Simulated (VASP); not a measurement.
Data:

```
TiSe
1.0
    3.56493     0.00000     0.00000
   -1.78247     3.08732     0.00000
    0.00000     0.00000     7.82668
Ti Se
2 2
Cartesian
  0.00000   2.05822   0.22818
  1.78247   1.02911   4.14152
  0.00000   2.05822   2.70683
  1.78247   1.02911   6.62017
```

All values below come from PBE GGA, VASP's PBE PAW potentials (set 64) (plane waves; VASP). Numerical set-up: 400 eV cut-off, 11×11×5 Γ-centred mesh, tetrahedra with Blöchl corrections, potentials Ti_sv Se.

The run was not spin-polarised, so a magnetic state of the open Ti d shell was not tried. The cores are frozen, which limits the accuracy of field gradients.

Q: Give the principal components of the electric field gradient (V/Å²) and the asymmetry η at each nucleus.

A: 
```tsv
atom	Vxx	Vyy	Vzz	η
Ti1	11.1	11.1	-22.2	0.00
Ti2	11.1	11.1	-22.2	0.00
Se3	6.2	6.2	-12.3	0.00
Se4	6.2	6.2	-12.3	0.00
```

The structure was generated: TiSe was put into the wurtzite type (P6_3mc), which need not be its known phase. It was relaxed first, which changed the volume by -36 %.
